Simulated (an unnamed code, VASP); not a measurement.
## SnO2 in two plane-wave programs

Aim: how closely do two programs agree when they are given the same cell, functional and k mesh? The cell is taken from a series of runs on this material, whose earlier steps may have relaxed, scaled, displaced or heated it; both programs get it as it stands.

Program: the unnamed code. Level of theory: plane waves, with VASP 6.6.1 beside it; PBE. Results are calculated unless marked as measured.

## 1. Starting point

The cell holds 3 atoms: 1 Sn and 2 O. Cell: a = 3.101 Å, b = 3.032 Å, c = 28.700 Å, α = 90.0°, β = 90.0°, γ = 120.8°. Vacuum lies along c.

Structure file:

```xyz
3
Lattice="3.1014 0.0000 0.0000 -1.5507 2.6053 0.0000 0.0000 0.0000 28.7000" Properties=species:S:1:pos:R:3
Sn    0.0000    1.7271   10.0000
O     1.5507    0.8733   11.2352
O     1.5507    0.8733    8.7648
```

## 2. VASP: zone-centre phonons, PBE, pair 1

Second derivatives magnify differences that forces hide, and they need a tight electronic threshold.

Lines of VASP's logs that name or quote its potential files are left out.

Input file INCAR:

```
SYSTEM = SnO2
PREC = Accurate
ENCUT = 600
EDIFF = 1E-08
NELM = 120
ISMEAR = 0
SIGMA = 0.01
LREAL = .FALSE.
ALGO = Normal
GGA = PE
NBANDS = 19
LORBIT = 11
LWAVE = .FALSE.
LCHARG = .FALSE.
ISIF = 2
IBRION = 8
LASPH = .TRUE.
GGA_COMPAT = .FALSE.
EFERMI = MIDGAP
NELMDL = -8
KPAR = 2
```

Input file POSCAR:

```
SnO2
1.0
    3.1014260212      0.0000000000      0.0000000000
   -1.5507130106      2.6053363107      0.0000000000
    0.0000000000      0.0000000000     28.7000000000
Sn O
1 2
Direct
    0.3314566506      0.6629133012      0.3484320557
    0.6676050080      0.3352100160      0.3914703006
    0.6676050080      0.3352100160      0.3053938108
```

Input file KPOINTS:

```
Automatic mesh
0
Gamma
12 12 1
0 0 0
```

PAW data sets: Sn_d and O (PBE family, release 64).

Started as:

```sh
$ mpirun -np 2 vasp_std
```

Numbers of over 12 decimals in the logs are rounded to 6 here.

The program printed:

```text
[banner, memory and clock lines left out]
running    2 mpi-ranks, on    1 nodes
 distrk:  each k-point on    1 cores,    2 groups
 distr:  one band on    1 cores,    1 groups

 POSCAR found type information on POSCAR SnO
 POSCAR found :  2 types and       3 ions
 LDA part: xc-table for (Slater+PW92), standard interpolation
 POSCAR, INCAR and KPOINTS ok, starting setup
 FFT: planning ... GRIDC
 FFT: planning ... GRID_SOFT
 FFT: planning ... GRID
 WAVECAR not read
 entering main loop
       N       E                     dE             d eps       ncg     rms          rms(c)
DAV:   1     0.255936833375E+03    0.25594E+03   -0.12465E+04  1794   0.126E+03
DAV:   2     0.183047051043E+02   -0.23763E+03   -0.22607E+03  2234   0.291E+02
DAV:   3    -0.185170523534E+02   -0.36822E+02   -0.36415E+02  1984   0.136E+02
DAV:   4    -0.196199138945E+02   -0.11029E+01   -0.11019E+01  2383   0.285E+01
DAV:   5    -0.196372886425E+02   -0.17375E-01   -0.17374E-01  2157   0.357E+00
DAV:   6    -0.196380678823E+02   -0.77924E-03   -0.77924E-03  2270   0.735E-01
DAV:   7    -0.196381080918E+02   -0.40209E-04   -0.40209E-04  2426   0.132E-01
DAV:   8    -0.196381083200E+02   -0.22823E-06   -0.22822E-06  2277   0.104E-02    0.103E+01
DAV:   9    -0.167269875801E+02    0.29111E+01   -0.14612E+01  2542   0.660E+01    0.437E+00
DAV:  10    -0.167220783779E+02    0.49092E-02   -0.10316E+00  1775   0.788E+00    0.220E+00
DAV:  11    -0.166923281632E+02    0.29750E-01   -0.13514E-01  2280   0.306E+00    0.723E-01
DAV:  12    -0.166870445230E+02    0.52836E-02   -0.17949E-02  2683   0.192E+00    0.139E-01
DAV:  13    -0.166878046586E+02   -0.76014E-03   -0.25949E-03  2125   0.497E-01    0.511E-02
DAV:  14    -0.166878981426E+02   -0.93484E-04   -0.44499E-04  2728   0.273E-01    0.192E-02
[...]
DAV:  22    -0.166882341907E+02   -0.30070E-06   -0.13595E-08  1794   0.153E-03    0.952E-05
DAV:  23    -0.166882343542E+02   -0.16349E-06   -0.40448E-09  1678   0.394E-04    0.105E-04
DAV:  24    -0.166882344714E+02   -0.11721E-06   -0.10940E-09  1698   0.225E-04    0.495E-05
DAV:  25    -0.166882345959E+02   -0.12448E-06   -0.14381E-09  1548   0.258E-04    0.931E-05
DAV:  26    -0.166882346307E+02   -0.34812E-07   -0.36926E-10  1690   0.185E-04    0.134E-05
DAV:  27    -0.166882346450E+02   -0.14270E-07    0.55127E-11  1605   0.659E-05    0.804E-06
DAV:  28    -0.166882346578E+02   -0.12801E-07    0.39412E-11  1467   0.487E-05    0.372E-06
DAV:  29    -0.166882346608E+02   -0.30500E-08    0.71806E-11  1520   0.296E-05
   1 F= -.16688235E+02 E0= -.16688235E+02  d E =0.000000E+00
 Linear response reoptimize wavefunctions to high precision
DAV:   1    -0.166882346635E+02   -0.27317E-08    0.10039E-10  1440   0.265E-05
DAV:   2    -0.166882346635E+02    0.63665E-10    0.10759E-10  1592   0.115E-05
 Linear response DOF=           6
 Linear response progress:
  Degree of freedom:   1/  6
       N       E                     dE             d eps       ncg     rms          rms(c)
RMM:   1    -0.197750887586E+00   -0.19775E+00    0.19485E+00  3552   0.181E+01
RMM:   2    -0.203825945736E+00   -0.60751E-02   -0.17548E-02  5105   0.111E+00    0.935E-02
RMM:   3    -0.203562059813E+00    0.26389E-03   -0.14068E-03  5188   0.273E-01    0.520E-02
RMM:   4    -0.203174705155E+00    0.38735E-03   -0.13581E-04  5410   0.907E-02    0.271E-02
RMM:   5    -0.202968118393E+00    0.20659E-03   -0.28459E-05  5386   0.406E-02    0.610E-03
RMM:   6    -0.202968262302E+00   -0.14391E-06   -0.42536E-06  5924   0.145E-02    0.284E-03
RMM:   7    -0.202978588786E+00   -0.10326E-04   -0.13076E-06  5731   0.570E-03    0.346E-04
RMM:   8    -0.202978386197E+00    0.20259E-06   -0.60860E-07  5884   0.250E-03    0.310E-04
RMM:   9    -0.202980443472E+00   -0.20573E-05   -0.52786E-07  5846   0.141E-03    0.210E-05
RMM:  10    -0.202980455326E+00   -0.11854E-07   -0.45575E-07  6225   0.902E-04    0.189E-05
RMM:  11    -0.202980494543E+00   -0.39217E-07   -0.36184E-07  6303   0.708E-04    0.833E-06
RMM:  12    -0.202980516279E+00   -0.21736E-07   -0.39795E-07  6131   0.628E-04    0.375E-06
RMM:  13    -0.202980515059E+00    0.12200E-08   -0.35482E-07  6025   0.591E-04    0.255E-06
RMM:  14    -0.202980519687E+00   -0.46278E-08   -0.38550E-07  5410   0.572E-04    0.989E-07
RMM:  15    -0.202980523155E+00   -0.34678E-08   -0.38697E-07  4678   0.563E-04    0.432E-07
[...]
RMM:   1    -0.363819992528E+00   -0.36382E+00    0.24376E-01  3469   0.390E+00
RMM:   2    -0.353488175660E+00    0.10332E-01   -0.89020E-03  2732   0.110E+00    0.167E-01
RMM:   3    -0.355323642779E+00   -0.18355E-02   -0.13041E-03  2910   0.291E-01    0.919E-02
RMM:   4    -0.356942178106E+00   -0.16185E-02   -0.39506E-04  2845   0.155E-01    0.175E-02
RMM:   5    -0.356941018676E+00    0.11594E-05   -0.39407E-05  3237   0.441E-02    0.106E-02
RMM:   6    -0.356851276196E+00    0.89742E-04   -0.10162E-05  3209   0.215E-02    0.254E-03
RMM:   7    -0.356842010397E+00    0.92658E-05   -0.26493E-06  3287   0.727E-03    0.120E-03
RMM:   8    -0.356854108066E+00   -0.12098E-04   -0.17426E-06  3179   0.366E-03    0.255E-04
RMM:   9    -0.356850417910E+00    0.36902E-05   -0.16028E-06  3320   0.169E-03    0.819E-05
RMM:  10    -0.356850828106E+00   -0.41020E-06   -0.13259E-06  3397   0.994E-04    0.326E-05
RMM:  11    -0.356850970284E+00   -0.14218E-06   -0.21677E-06  3514   0.736E-04    0.131E-05
RMM:  12    -0.356851224845E+00   -0.25456E-06   -0.19145E-06  3317   0.633E-04    0.751E-06
RMM:  13    -0.356851214558E+00    0.10287E-07   -0.14821E-06  3585   0.589E-04    0.142E-06
RMM:  14    -0.356851199930E+00    0.14628E-07   -0.17220E-06  3219   0.570E-04    0.924E-07
[...]
RMM:  32    -0.356851200459E+00    0.41111E-10   -0.18957E-06  2332   0.553E-04    0.316E-07
RMM:  33    -0.356851200514E+00   -0.54641E-10   -0.14161E-06  2317   0.553E-04    0.222E-07
RMM:  34    -0.356851200437E+00    0.76902E-10   -0.15507E-06  2333   0.553E-04    0.301E-07
RMM:  35    -0.356851200610E+00   -0.17295E-09   -0.15208E-06  2324   0.553E-04    0.427E-07
RMM:  36    -0.356851200651E+00   -0.40797E-10   -0.16496E-06  2308   0.553E-04    0.298E-07
RMM:  37    -0.356851200754E+00   -0.10376E-09   -0.16677E-06  2364   0.553E-04    0.279E-07
RMM:  38    -0.356851200529E+00    0.22560E-09   -0.13938E-06  2322   0.552E-04    0.346E-07
RMM:  39    -0.356851200618E+00   -0.89559E-10   -0.13861E-06  2352   0.554E-04    0.294E-07
 first order change of Fermi-energy   0.51604E-01
 force on displaced ion       2 direction 2 :   0.000  -3.324  -0.323
 Linear response progress:
  Degree of freedom:   6/  6
       N       E                     dE             d eps       ncg     rms          rms(c)
RMM:   1    -0.412999047082E+00   -0.41300E+00    0.23430E-01  3306   0.421E+00
RMM:   2    -0.401583229466E+00    0.11416E-01   -0.14177E-02  2917   0.895E-01    0.208E-01
RMM:   3    -0.401979233195E+00   -0.39600E-03   -0.23138E-03  3030   0.331E-01    0.841E-02
RMM:   4    -0.402410396015E+00   -0.43116E-03   -0.24651E-04  3051   0.125E-01    0.619E-02
RMM:   5    -0.402733740266E+00   -0.32334E-03   -0.21327E-04  3209   0.987E-02    0.225E-02
RMM:   6    -0.402859342443E+00   -0.12560E-03   -0.23351E-05  3285   0.315E-02    0.800E-03
RMM:   7    -0.402760181773E+00    0.99161E-04   -0.41434E-06  3016   0.150E-02    0.159E-03
RMM:   8    -0.402760763541E+00   -0.58177E-06   -0.10944E-06  3096   0.506E-03    0.113E-03
RMM:   9    -0.402741713991E+00    0.19050E-04   -0.17466E-06  3083   0.468E-03    0.504E-04
RMM:  10    -0.402732997380E+00    0.87166E-05   -0.10121E-06  3221   0.273E-03    0.249E-04
RMM:  11    -0.402725975565E+00    0.70218E-05   -0.19739E-07  3327   0.154E-03    0.167E-04
RMM:  12    -0.402724118641E+00    0.18569E-05   -0.42199E-07  3171   0.116E-03    0.661E-05
RMM:  13    -0.402723212810E+00    0.90583E-06   -0.60020E-07  3313   0.797E-04    0.493E-05
RMM:  14    -0.402722355042E+00    0.85777E-06   -0.12746E-06  3245   0.691E-04    0.242E-05
[...]
RMM:  57    -0.402721588034E+00    0.21528E-09   -0.13063E-06  2363   0.397E-04    0.304E-07
RMM:  58    -0.402721588085E+00   -0.50389E-10   -0.77826E-07  2358   0.397E-04    0.830E-07
RMM:  59    -0.402721588175E+00   -0.90103E-10   -0.14391E-06  2366   0.397E-04    0.274E-07
RMM:  60    -0.402721588098E+00    0.76457E-10   -0.85483E-07  2363   0.397E-04    0.475E-07
RMM:  61    -0.402721588022E+00    0.75790E-10   -0.11359E-06  2354   0.397E-04    0.270E-07
RMM:  62    -0.402721588043E+00   -0.20879E-10   -0.92160E-07  2356   0.397E-04    0.254E-07
RMM:  63    -0.402721588154E+00   -0.11076E-09   -0.87782E-07  2348   0.397E-04    0.251E-07
RMM:  64    -0.402721588059E+00    0.94980E-10   -0.83160E-07  2342   0.397E-04    0.255E-07
 first order change of Fermi-energy  -0.90913E+00
 force on displaced ion       2 direction 3 :  -0.000  -0.338 -18.040
 Linear response finished
```

Parts of OUTCAR (step 2):

```text
ion  position               nearest neighbor table
   1  0.331  0.663  0.348-   2 2.14   3 2.14   2 2.16   2 2.16   3 2.16   3 2.16
   2  0.668  0.335  0.391-   1 2.14   1 2.16   1 2.16
   3  0.668  0.335  0.305-   1 2.14   1 2.16   1 2.16

  LATTYP: Found a base centered orthorhombic cell.
 ALAT       =     3.1014260212
 B/A-ratio  =     1.6800892834
 C/A-ratio  =     9.2538077013

 Subroutine GETGRP returns: Found  4 space group operations
 (whereof  2 operations were pure point group operations)

The static configuration has the point symmetry C_1h.
 The point group associated with its full space group is C_2v.

 Found     43 irreducible k-points:

   k-points           NKPTS =     43   k-points in BZ     NKDIM =     43   number of bands    NBANDS=     19

   dimension x,y,z NGX =    28 NGY =   24 NGZ =  240
   dimension x,y,z NGXF=    56 NGYF=   48 NGZF=  480

   ENCUT  =  600.0 eV  44.10 Ry    6.64 a.u.   6.19  6.06 57.32*2*pi/ulx,y,z

   NELECT =      26.0000    total number of electrons

 k-points in reciprocal lattice and weights: Automatic mesh
   0.00000000  0.00000000  0.00000000       0.007
   0.08333333  0.00000000  0.00000000       0.028
   0.16666667 -0.00000000  0.00000000       0.028
   0.25000000  0.00000000  0.00000000       0.028
   0.33333333  0.00000000  0.00000000       0.028
   0.41666667  0.00000000  0.00000000       0.028
   0.50000000  0.00000000  0.00000000       0.014
   0.00000000  0.08333333  0.00000000       0.014
   0.08333333  0.08333333  0.00000000       0.028
[...]
0.16666667  0.41666667  0.00000000       0.014
   0.00000000  0.50000000  0.00000000       0.007

 average (electrostatic) potential at core
       1-112.3341       2 -80.2922       3 -80.2922

  Total        1.0278539      2.6305757      0.1086661      0.0000000      0.0000000      0.0000000
  in kB        7.1012511     18.1741568      0.7507537      0.0000000      0.0000000      0.0000000
  external PRESSURE =       8.6753872 kB  Pullay stress =       0.0000000 kB

  energy-cutoff  :      600.00
  volume of cell :      231.90
      direct lattice vectors                 reciprocal lattice vectors
     3.101426021  0.000000000  0.000000000     0.322432324  0.191913803  0.000000000
    -1.550713011  2.605336311  0.000000000     0.000000000  0.383827606  0.000000000
     0.000000000  0.000000000 28.700000000     0.000000000  0.000000000  0.034843206

 POSITION                                       TOTAL-FORCE (eV/Angst)
 -----------------------------------------------------------------------------------
      0.00000      1.72711     10.00000         0.000000     -0.008890      0.000000
      1.55071      0.87333     11.23520         0.000000      0.004445      0.076448
      1.55071      0.87333      8.76480         0.000000      0.004445     -0.076448
 -----------------------------------------------------------------------------------
    total drift:                                0.000039     -0.000265     -0.000024

 Eigenvectors and eigenvalues of the dynamical matrix
 ----------------------------------------------------

   1 f  =   18.704656 THz   117.524821 2PiTHz  623.920174 cm-1    77.356208 meV
             X         Y         Z           dx          dy          dz
      0.000000  1.727112 10.000000     0.000000    0.010690   -0.000000
      1.550713  0.873335 11.235198    -0.000000   -0.014464   -0.706918
      1.550713  0.873335  8.764802    -0.000000   -0.014464    0.706918

   2 f  =   15.993936 THz   100.492866 2PiTHz  533.500292 cm-1    66.145576 meV
             X         Y         Z           dx          dy          dz
      0.000000  1.727112 10.000000     0.000000    0.000000    0.460599
      1.550713  0.873335 11.235198    -0.000000   -0.017175   -0.627399
      1.550713  0.873335  8.764802    -0.000000    0.017175   -0.627399

   3 f  =   10.528644 THz    66.153419 2PiTHz  351.197746 cm-1    43.542951 meV
             X         Y         Z           dx          dy          dz
      0.000000  1.727112 10.000000    -0.000000   -0.460315   -0.000000
      1.550713  0.873335 11.235198     0.000000    0.627526   -0.016320
      1.550713  0.873335  8.764802     0.000000    0.627526    0.016320

   4 f  =   10.329817 THz    64.904151 2PiTHz  344.565590 cm-1    42.720669 meV
             X         Y         Z           dx          dy          dz
      0.000000  1.727112 10.000000    -0.461199    0.000000   -0.000000
      1.550713  0.873335 11.235198     0.627414   -0.000000    0.000000
      1.550713  0.873335  8.764802     0.627414   -0.000000   -0.000000

   5 f  =    3.734515 THz    23.464651 2PiTHz  124.570016 cm-1    15.444707 meV
             X         Y         Z           dx          dy          dz
      0.000000  1.727112 10.000000     0.000000    0.000000   -0.012799
      1.550713  0.873335 11.235198    -0.000000   -0.706897    0.014653
      1.550713  0.873335  8.764802     0.000000    0.706897    0.014653

   6 f  =    2.257608 THz    14.184968 2PiTHz   75.305692 cm-1     9.336712 meV
             X         Y         Z           dx          dy          dz
      0.000000  1.727112 10.000000     0.000000   -0.000000    0.000000
      1.550713  0.873335 11.235198     0.707107   -0.000000    0.000000
      1.550713  0.873335  8.764802    -0.707107    0.000000    0.000000

   7 f/i=    0.004342 THz     0.027283 2PiTHz    0.144844 cm-1     0.017958 meV
             X         Y         Z           dx          dy          dz
      0.000000  1.727112 10.000000     0.000000    0.887691   -0.000000
      1.550713  0.873335 11.235198     0.000000    0.325580    0.000050
      1.550713  0.873335  8.764802     0.000000    0.325580   -0.000050

   8 f/i=    0.004745 THz     0.029815 2PiTHz    0.158283 cm-1     0.019625 meV
             X         Y         Z           dx          dy          dz
      0.000000  1.727112 10.000000     0.887297   -0.000000   -0.000000
      1.550713  0.873335 11.235198     0.326117   -0.000000   -0.000000
      1.550713  0.873335  8.764802     0.326117   -0.000000   -0.000000

   9 f/i=    0.006837 THz     0.042955 2PiTHz    0.228042 cm-1     0.028274 meV
             X         Y         Z           dx          dy          dz
      0.000000  1.727112 10.000000    -0.000000   -0.000000   -0.887516
      1.550713  0.873335 11.235198    -0.000000    0.001281   -0.325816
      1.550713  0.873335  8.764802    -0.000000   -0.001281   -0.325816

 ELASTIC MODULI CONTR FROM IONIC RELAXATION (kBar)
 Direction    XX          YY          ZZ          XY          YZ          ZX
 --------------------------------------------------------------------------------
 XX         -20.9460      4.9511    -69.3095      0.0000      0.0000      0.0000
 YY           4.9511    -36.4770    -77.7495     -0.0000      0.0000      0.0000
 ZZ         -69.3095    -77.7495   -480.3118     -0.0000      0.0000      0.0000
 XY           0.0000     -0.0000     -0.0000    -12.1750     -0.0000      0.0000
 YZ           0.0000      0.0000      0.0000     -0.0000    -66.6975     -0.0000
 ZX           0.0000      0.0000      0.0000      0.0000     -0.0000     -0.7410
 --------------------------------------------------------------------------------
```

[end of part 1 of 3]

[Lines on the potential files, build, host, timing and source positions are cut from VASP's logs without a mark.]

[Logs are printed without paths, hosts, clocks, repeated set-up lines and the standing remarks that a program may print on its own settings, such as how far it seeks lower states.]

[Hosts, paths, dates, database ids (printed as entryN), source tags and the programs' standing remarks are cut or masked in the printed files.]

[VASP runs that did not converge can be left out without a line of their own.]
